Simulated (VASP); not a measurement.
Consider the following.

```
CELL_PARAMETERS angstrom
      0.00000     2.89695     2.89695
      2.89695     0.00000     2.89695
      2.89695     2.89695     0.00000
ATOMIC_POSITIONS crystal
  Sn 0.00000 0.00000 0.00000
  Te 0.50000 0.50000 0.50000
```

These are PBEsol GGA, VASP's PBE PAW potentials (set 64) (plane waves; VASP) values and carry that method's errors. Run with 500 eV cut-off, 11×11×11 Γ-centred mesh, first-order Methfessel-Paxton smearing of 0.10 eV, potentials Sn_d Te.

### Question
The ions, cell shape and volume at an external pressure of 20.0 GPa are relaxed. Give the cell that the relaxation ends in.

### Answer

```
CELL_PARAMETERS angstrom
      0.00000     2.89504     2.89504
      2.89504     0.00000     2.89504
      2.89504     2.89504     0.00000
ATOMIC_POSITIONS crystal
  Sn 0.00000 0.00000 0.00000
  Te 0.50000 0.50000 0.50000
```
Space group Fm-3m (225), at a tolerance of 0.03 Å.

The compound is SnTe in the rock salt structure, which distorts at low temperature. This run relaxes it under an external pressure of 20 GPa, where rock salt is a hypothetical phase: real SnTe leaves this structure at much lower pressure. The starting cell was already close to equilibrium at 20 GPa, so the small remaining change is of the size that resetting the plane-wave basis can cause. Symmetry was kept, so distortions that lower it aren't found.
